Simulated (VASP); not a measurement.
# MgS (F-43m) in VASP: a series of runs

The runs below take MgS through single point, relaxation of cell and atoms, with PBEsol.

All numbers are computed with VASP 6.6.1; they aren't measurements. Logs are shortened: lines on timing, memory, paths and dates and some standing lists are left out, and cuts for length are marked.

### 1 Starting point

Symmetry: F-43m, No. 216, cubic system. The conventional cell has a = 5.651 Å, b = 5.651 Å, c = 5.651 Å, α = 90.00°, β = 90.00°, γ = 90.00°. Mg (site symmetry -43m) is surrounded by 4 S at 2.45 Å. S (site symmetry -43m) has 4 Mg at 2.45 Å as nearest neighbours.

The cell was built by a generator and needn't be a form met in nature.

### 2 Single point, PBEsol

INCAR

```
SYSTEM = MgS
PREC = Accurate
ENCUT = 520
EDIFF = 1E-7
ISMEAR = 0
SIGMA = 0.01
LREAL = .False.
LASPH = .True.
NELM = 60
ALGO = Normal
ISIF = 2
LWAVE = .False.
LCHARG = .False.
GGA = PS
NBANDS = 11
```

KPOINTS

```
regular mesh
0
Gamma
  9 9 9
  0 0 0
```

POSCAR

```
MgS
1.0
    0.0000000000      2.8256331678      2.8256331678
    2.8256331678      0.0000000000      2.8256331678
    2.8256331678      2.8256331678      0.0000000000
Mg S
1 1
Direct
    0.0000000000      0.0000000000      0.0000000000
    0.2500000000      0.2500000000      0.2500000000
```

Potentials or basis: VASP PAW PBE potentials, release 64 (Mg, S).

On the command line:

```
> cat potpaw_PBE.64/Mg/POTCAR potpaw_PBE.64/S/POTCAR > POTCAR
> mpirun -np 1 vasp_std > vasp.out
```

OUTCAR:

```text
SYSTEM = MgS
   PREC = Accurate
   ENCUT = 520
   EDIFF = 1E-7
   ISMEAR = 0
   LREAL = .False.
   LASPH = .True.
   NELM = 60
   ISIF = 2
   GGA = PS

 ion  position               nearest neighbor table
   1  0.000  0.000  0.000-   2 2.45   2 2.45   2 2.45   2 2.45
   2  0.250  0.250  0.250-   1 2.45   1 2.45   1 2.45   1 2.45

  LATTYP: Found a face centered cubic cell.
 ALAT       =     5.6512663356

  Lattice vectors:

 A1 = (   0.0000000000,   2.8256331678,   2.8256331678)
 A2 = (   2.8256331678,   0.0000000000,   2.8256331678)
 A3 = (   2.8256331678,   2.8256331678,   0.0000000000)

Analysis of symmetry for initial positions (statically):
=====================================================================
 Subroutine PRICEL returns:
 Original cell was already a primitive cell.

 Routine SETGRP: Setting up the symmetry group for a
 face centered cubic supercell.

 Subroutine GETGRP returns: Found 24 space group operations
 (whereof 24 operations were pure point group operations)
 out of a pool of 48 trial point group operations.

The static configuration has the point symmetry T_d .

Analysis of symmetry for dynamics (positions and initial velocities):
=====================================================================
 Subroutine PRICEL returns:
 Original cell was already a primitive cell.

 Routine SETGRP: Setting up the symmetry group for a
 face centered cubic supercell.

 Subroutine GETGRP returns: Found 24 space group operations
 (whereof 24 operations were pure point group operations)
 out of a pool of 48 trial point group operations.

The dynamic configuration has the point symmetry T_d .

 Subroutine INISYM returns: Found 24 space group operations
 (whereof 24 operations are pure point group operations),
 and found     1 'primitive' translations

----------------------------------------------------------------------------------------

                                     Primitive cell

  volume of cell :      45.1209

  direct lattice vectors                    reciprocal lattice vectors
     0.000000000  2.825633168  2.825633168    -0.176951490  0.176951490  0.176951490
     2.825633168  0.000000000  2.825633168     0.176951490 -0.176951490  0.176951490
     2.825633168  2.825633168  0.000000000     0.176951490  0.176951490 -0.176951490

  length of vectors
     3.996048748  3.996048748  3.996048748     0.306488972  0.306488972  0.306488972

  position of ions in fractional coordinates (direct lattice)
     0.000000000  0.000000000  0.000000000
     0.250000000  0.250000000  0.250000000

  ion indices of the primitive-cell ions
   primitive index   ion index
                 1           1
                 2           2

----------------------------------------------------------------------------------------

 KPOINTS: regular mesh

Automatic generation of k-mesh.
 Grid dimensions read from file:
 generate k-points for:    9    9    9

 Generating k-lattice:

  Cartesian coordinates                     Fractional coordinates (reciprocal lattice)
    -0.019661277  0.019661277  0.019661277     0.111111111  0.000000000  0.000000000
     0.019661277 -0.019661277  0.019661277     0.000000000  0.111111111  0.000000000
     0.019661277  0.019661277 -0.019661277     0.000000000  0.000000000  0.111111111

  Length of vectors
     0.034054330  0.034054330  0.034054330

  Shift w.r.t. Gamma in fractional coordinates (k-lattice)
     0.000000000  0.000000000  0.000000000

 Subroutine IBZKPT returns following result:
 ===========================================

 Found     35 irreducible k-points:

 Following reciprocal coordinates:
            Coordinates               Weight
  0.000000  0.000000  0.000000      1.000000
  0.111111  0.000000  0.000000      8.000000
  0.222222  0.000000  0.000000      8.000000
  0.333333  0.000000  0.000000      8.000000
  0.444444  0.000000  0.000000      8.000000
  0.111111  0.111111  0.000000      6.000000
[... 16 lines left out ...]
 -0.333333  0.333333  0.000000     12.000000
  0.444444  0.444444  0.000000      6.000000
 [... further k-points ...]
   k-points           NKPTS =     35   k-points in BZ     NKDIM =     35   number of bands    NBANDS=     11
   number of dos      NEDOS =    301   number of ions     NIONS =      2
   total plane-waves  NPLWV =  27000
   dimension x,y,z NGX =    30 NGY =   30 NGZ =   30
   dimension x,y,z NGXF=    60 NGYF=   60 NGZF=   60
   ions per type =               1   1
   NGX,Y,Z   is equivalent  to a cutoff of  12.48, 12.48, 12.48 a.u.
   NGXF,Y,Z  is equivalent  to a cutoff of  24.96, 24.96, 24.96 a.u.
 SYSTEM =  MgS
   PREC   = accura    normal or accurate (medium, high low for compatibility)
   ISTART =      0    job   : 0-new  1-cont  2-samecut
   ICHARG =      2    charge: 1-file 2-atom 10-const
   ISPIN  =      1    spin polarized calculation?
   LNONCOLLINEAR =      F non collinear calculations
   LSORBIT =      F    spin-orbit coupling
   LASPH  =      T    aspherical Exc in radial PAW
   ENCUT  =  520.0 eV  38.22 Ry    6.18 a.u.   7.43  7.43  7.43*2*pi/ulx,y,z
   NELM   =     60;   NELMIN=  2; NELMDL= -5     # of ELM steps
   EDIFF  = 0.1E-06   stopping-criterion for ELM
   LREAL  =      F    real-space projection
   EDIFFG = 0.1E-05   stopping-criterion for IOM
   NSW    =      0    number of steps for IOM
   IBRION =     -1    ionic relax: 0-MD 1-quasi-New 2-CG
   NFREE  =      0    steps in history (QN), initial steepest desc. (CG)
   ISIF   =      2    stress and relaxation
   ISYM   =      2    0-nonsym 1-usesym 2-fastsym
   POTIM  = 0.5000    time-step for ionic-motion
   TEBEG  =    0.0;   TEEND  =   0.0 temperature during run
   PSTRESS=    0.0 pullay stress
   NELECT =       8.0000    total number of electrons
   NUPDOWN=      -1.0000    fix difference up-down
   EMIN   =  10.00;   EMAX   =-10.00  energy-range for DOS
   EFERMI =   0.00;   METHOD = LEGACY
   ISMEAR =     0;   SIGMA  =   0.01  broadening in eV -4-tet -1-fermi 0-gaus
   EFERMI_NEDOS =   21; number of points for ismear=-14 and -15
   IALGO  =     38    algorithm
   IMIX   =      4    mixing-type and parameters
     AMIX     =   0.40;   BMIX     =  1.00
     AMIX_MAG =   1.60;   BMIX_MAG =  1.00
  volume/ion in A,a.u.               =      22.56       152.25
  Fermi-wavevector in a.u.,A,eV,Ry     =   0.919699  1.737979 11.508437  0.845846
  Thomas-Fermi vector in A             =   2.044922
   LORBIT       =      0    0 simple, 1 ext, 2 COOP (PROOUT), +10 PAW based schemes
   GGA     = PS    functional components
   LHFCALC =     F    Hartree Fock is set to
   AEXX    =    0.0000 exact exchange contribution
   IVDW    =     0    specifies the selected vdW correction
   LEPSILON=     F    determine dielectric tensor
   LRPA    =     F    only Hartree local field effects (RPA)
 non-spin polarized calculation
 Gauss-broadening in eV      SIGMA  =   0.01
  energy-cutoff  :      520.00
  volume of cell :       45.12
 maximum number of plane-waves:      1243
 NGX is ok and might be reduce to    30
   NGX = 15   NGY = 15   NGZ = 15

 number of electron       8.0000001 magnetization

 Free energy of the ion-electron system (eV)
  ---------------------------------------------------
  ext. energy  EPLUGINS =         0.00000000
  ---------------------------------------------------
  free energy    TOTEN  =        -8.91761921 eV

  energy without entropy =       -8.91761921  energy(sigma->0) =       -8.91761921

 E-fermi :   1.1565     XC(G=0):  -8.5985

 val. band max:        1.0361279715   @ k =   0.0000   0.0000   0.0000
 cond. band min:       4.3596636403   @ k =   0.0000   0.0000   0.0000
 fundamental gap:      3.3235356688
 Fermi energy:         1.1565436717

 k-point     1 :       0.0000    0.0000    0.0000
  band No.  band energies     occupation
      1     -10.2518      2.00000
      2       1.0361      2.00000
      3       1.0361      2.00000
      4       1.0361      2.00000
      5       4.3597      0.00000
      6       8.9233      0.00000
      7       8.9233      0.00000
      8       8.9233      0.00000
      9      11.8317      0.00000
     10      11.8317      0.00000
     11      14.6291      0.00000

 k-point     2 :       0.1111    0.0000    0.0000
  band No.  band energies     occupation
      1     -10.1805      2.00000
      2       0.4565      2.00000
      3       0.9926      2.00000
      4       0.9926      2.00000
      5       4.9211      0.00000
      6       8.7582      0.00000
      7       9.0721      0.00000
      8       9.0721      0.00000
      9      11.4156      0.00000
     10      11.4156      0.00000
     11      14.0948      0.00000

 k-point     3 :       0.2222    0.0000    0.0000
  band No.  band energies     occupation
      1      -9.9890      2.00000
      2      -0.6054      2.00000
      3       0.8885      2.00000
      4       0.8885      2.00000
      5       5.7652      0.00000
      6       8.6804      0.00000
      7       9.1790      0.00000
      8       9.1790      0.00000
      9      11.2609      0.00000
     10      11.2609      0.00000
     11      13.2555      0.00000

 k-point     4 :       0.3333    0.0000    0.0000
  band No.  band energies     occupation
      1      -9.7484      2.00000
      2      -1.5461      2.00000
      3       0.7794      2.00000
      4       0.7794      2.00000
      5       6.0742      0.00000
      6       8.8810      0.00000
      7       8.8810      0.00000
      8       9.0973      0.00000
      9      12.1847      0.00000
     10      12.1847      0.00000
     11      13.0042      0.00000

 k-point     5 :       0.4444    0.0000    0.0000
  band No.  band energies     occupation
      1      -9.5748      2.00000
      2      -2.0939      2.00000
      3       0.7127      2.00000
      4       0.7127      2.00000
      5       6.0604      0.00000
      6       8.6213      0.00000
      7       8.6213      0.00000
      8       9.4467      0.00000
      9      13.5776      0.00000
     10      13.7031      0.00000
     11      13.7031      0.00000
[... 211 lines left out ...]
 k-point    21 :       0.4444    0.3333    0.0000
  band No.  band energies     occupation
      1      -9.4393      2.00000
      2      -1.5881      2.00000
      3      -0.1065      2.00000
      4       0.1275      2.00000
      5       5.3679      0.00000
      6       7.0760      0.00000
      7      10.4861      0.00000
      8      11.5861      0.00000
      9      12.5424      0.00000
     10      14.7168      0.00000
     11      15.6739      0.00000

 k-point    22 :      -0.4444    0.3333    0.0000
  band No.  band energies     occupation
      1      -9.3545      2.00000
      2      -1.5878      2.00000
      3      -0.6644      2.00000
      4       0.1834      2.00000
      5       5.6470      0.00000
      6       7.7385      0.00000
      7      10.3819      0.00000
      8      11.1242      0.00000
      9      12.3439      0.00000
     10      13.7609      0.00000
     11      15.9833      0.00000

 k-point    23 :      -0.3333    0.3333    0.0000
  band No.  band energies     occupation
      1      -9.3762      2.00000
      2      -1.4144      2.00000
      3      -1.0069      2.00000
      4       0.3572      2.00000
      5       6.2029      0.00000
      6       8.3561      0.00000
      7       9.9141      0.00000
      8      10.4740      0.00000
      9      11.9913      0.00000
     10      12.3600      0.00000
     11      17.1639      0.00000

 k-point    24 :       0.4444    0.4444    0.0000
  band No.  band energies     occupation
      1      -9.3563      2.00000
      2      -1.7729      2.00000
      3       0.0070      2.00000
      4       0.0070      2.00000
      5       4.8377      0.00000
      6       6.6383      0.00000
      7      11.8166      0.00000
      8      12.8643      0.00000
      9      12.8643      0.00000
     10      14.7879      0.00000
     11      15.3589      0.00000

 [... further k-points ...]
[... 5 lines left out ...]
  --------------------------------------------------------------------------------------
  -------------------------------------------------------------------------------------
  Total       -0.0201267     -0.0201267     -0.0201267      0.0000000      0.0000000      0.0000000
  in kB       -0.7146688     -0.7146688     -0.7146688      0.0000000      0.0000000      0.0000000
  external PRESSURE =      -0.7146688 kB  Pullay stress =       0.0000000 kB

 VOLUME and BASIS-vectors are now :
 -----------------------------------------------------------------------------
  energy-cutoff  :      520.00
  volume of cell :       45.12
      direct lattice vectors                 reciprocal lattice vectors
     0.000000000  2.825633168  2.825633168    -0.176951490  0.176951490  0.176951490
     2.825633168  0.000000000  2.825633168     0.176951490 -0.176951490  0.176951490
     2.825633168  2.825633168  0.000000000     0.176951490  0.176951490 -0.176951490

 POSITION                                       TOTAL-FORCE (eV/Angst)
 -----------------------------------------------------------------------------------
      0.00000      0.00000      0.00000        -0.000000      0.000000      0.000000
      1.41282      1.41282      1.41282         0.000000     -0.000000     -0.000000
 -----------------------------------------------------------------------------------
    total drift:                                0.000000      0.000000      0.000000

  FREE ENERGIE OF THE ION-ELECTRON SYSTEM (eV)
  ---------------------------------------------------
  free  energy   TOTEN  =        -8.9176192092 eV

  energy  without entropy=       -8.9176192092  energy(sigma->0) =       -8.91761921
```

It took 8.6 s on 1 thread of Intel Xeon 6975P-C (Granite Rapids), shared host; peak memory 0.16 GiB.

Results:

```yaml
Free_energy: -8.9176 eV
Pressure: -0.1 GPa
Band_gap_on_the_k_mesh: 3.32 eV, direct
```

Caveat: the PAW data sets were made with another functional, which shifts forces and pressure a little; an odd mesh through Γ misses points on the zone boundary, where band edges often lie.

### 3 Relaxation of cell and atoms, PBEsol

This run uses another cell than the first one, of 22.19 Å³/atom, 0.983 times its volume.

INCAR

```
SYSTEM = MgS
PREC = Accurate ; ENCUT = 600
EDIFF = 1E-6 ; ISMEAR = 0
SIGMA = 0.01 ; LREAL = .False.
LASPH = .True. ; NELM = 80
ALGO = Normal ; ISIF = 3
LWAVE = .False. ; LCHARG = .False.
GGA = PS ; IBRION = 2
NSW = 80 ; EDIFFG = -0.005
```

KPOINTS is that of step 2.

POSCAR

```
MgS
1.0
    0.0000000000      2.8100000000      2.8100000000
    2.8100000000      0.0000000000      2.8100000000
    2.8100000000      2.8100000000      0.0000000000
Mg S
1 1
Direct
    0.0000000000      0.0000000000      0.0000000000
    0.2500000000      0.2500000000      0.2500000000
```

Potentials or basis: VASP PAW PBE potentials, release 64 (Mg, S).

On the command line:

```
> cat potpaw_PBE.64/Mg/POTCAR potpaw_PBE.64/S/POTCAR > POTCAR
> mpirun -np 1 vasp_std > vasp.out
```

Run time: 10 s. Hardware: 1 thread of Intel Xeon 6975P-C (Granite Rapids), shared host; peak memory 0.18 GiB.

Results (log left out):

* Free energy: -8.9181 eV
* Relaxed volume: 22.54 Å³/atom
* Relaxed cell: a = 3.995 Å, b = 3.995 Å, c = 3.995 Å, α = 60.00°, β = 60.00°, γ = 60.00°
* Space group after relaxing (to 0.05 Å): F-43m (No. 216)
* Energy gained by relaxing: 1.0 meV/atom
* Ionic steps: 3
* Pressure after relaxing: 0.0 GPa
* Band gap on the k mesh: 3.33 eV, direct

Step by step:
| step | energy change (eV) | largest force (eV/Å) | pressure (GPa) | volume (Å³) |
| --- | --- | --- | --- | --- |
| 1 | 0.0000 | 0.0000 | 0.96 | 44.38 |
| 2 | -0.0020 | 0.0000 | -0.20 | 45.23 |
| 3 | -0.0021 | 0.0000 | 0.00 | 45.08 |

Final structure:
```
Mg S
1.0
     0.00000    2.82473    2.82473
     2.82473    0.00000    2.82473
     2.82473    2.82473    0.00000
Mg S
1 1
Direct
  0.00000 0.00000 0.00000
  0.25000 0.25000 0.25000
```

Levels at points of the mesh, in eV from the valence-band top:
```csv
k point,band 2,band 3,band 4,band 5,band 6,band 7
"(0.00, 0.00, 0.00)",0.00,0.00,0.00,3.33,7.89,7.89
```

Caveat: the PAW data sets were made with another functional, which shifts forces and pressure a little; an odd mesh through Γ misses points on the zone boundary, where band edges often lie. Expect the measured gap to be larger: semilocal functionals such as PBEsol lack the derivative discontinuity.
